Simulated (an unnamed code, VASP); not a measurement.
**Two plane-wave programs on CeC**

```
CELL_PARAMETERS angstrom
3.07548 0.00000 0.00000
0.00000 3.07548 0.00000
0.00000 0.00000 3.07548
ATOMIC_POSITIONS crystal
Ce 0.00000 0.00000 0.00000
C 0.50000 0.50000 0.50000
```

Alike in both runs: task single point; functional PBEsol; k mesh 10 × 10 × 10; occupations gaussian, width 0.05 eV; no spin polarisation.

|  | VASP | unnamed code |
| --- | --- | --- |
| version | VASP 6.6.1 | unnamed code |
| potentials or method | VASP PAW PBE potentials, release 64 (Ce, C) | scalar-relativistic, plane waves, PAW |
| plane-wave cutoff (eV) | 520 | 420 |
| valence electrons in the cell | 16 | 16 |

|  | VASP | unnamed code | unnamed code less VASP |
| --- | --- | --- | --- |
| gap on the k mesh at the Fermi level (eV) | none | none | - |
| pressure (GPa) | -2.8 | -2.7 | +0.10 |

A gap of «none» marks a metal or a gap that the smearing closes. With one functional, cell and mesh, what is left measures potentials, basis and numerics.

Caveats: the PAW data sets were made with another functional, which shifts forces and pressure a little (VASP); without U or exact exchange the f levels are misplaced, which can close gaps and shift moments and volumes. Spin-orbit coupling is left out, which matters for the levels of Ce. Spin polarisation is off, so any magnetic state and its effect on volume and gap are missing.
